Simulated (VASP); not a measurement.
A convergence study with VASP on MoS2: one setting is varied, all else stays as given below, so the limit is that of these other settings.

```
MoS2
1.0
    3.14420     0.00000     0.00000
   -1.57210     2.72296     0.00000
    0.00000     0.00000    23.27670
Mo S
2 4
Cartesian
  1.57210   0.90765  14.69800
  0.00000   1.81531   8.57870
  1.57210   0.90765  10.15751
  0.00000   1.81531  16.27670
  0.00000   1.81531  13.11919
  1.57210   0.90765   7.00000
```

These are PBE GGA, VASP's PBE PAW potentials (set 64) (plane waves; VASP) values and carry that method's errors. The tightest run used: 600 eV cut-off, 8×8×1 Γ-centred mesh, Fermi-Dirac smearing of 0.010 eV, potentials Mo_sv S.

Q: The settings run are ENCUT = 150; ENCUT = 180; ENCUT = 210; ENCUT = 255; ENCUT = 360; ENCUT = 450; ENCUT = 600. From which on does the largest force stay within 0.02 eV/Å of the tightest run?

A: From ENCUT = 360 on: it is off by 0.006 there and by no more than 0.02 in any finer run, while ENCUT = 255 is off by 0.041.
| setting | E (eV/atom) | largest force (eV/Å) | plane waves | difference judged (eV/Å) |
|---|---|---|---|---|
| ENCUT = 150 | -6.3211 | 0.590 | 847 | 0.389 |
| ENCUT = 180 | -7.0563 | 0.581 | 1126 | 0.380 |
| ENCUT = 210 | -7.2022 | 0.236 | 1399 | 0.035 |
| ENCUT = 255 | -7.2563 | 0.159 | 1868 | 0.041 |
| ENCUT = 360 | -7.2677 | 0.195 | 3117 | 0.006 |
| ENCUT = 450 | -7.2695 | 0.199 | 4425 | 0.002 |
| ENCUT = 600 | -7.2701 | 0.201 | 6673 | 0.000 |

Left out are rungs that failed or repeat a setting and relaxations that didn't move; long series are thinned to 24 rows.

The cell is a sheet or thin cut with vacuum, built from a generated structure.
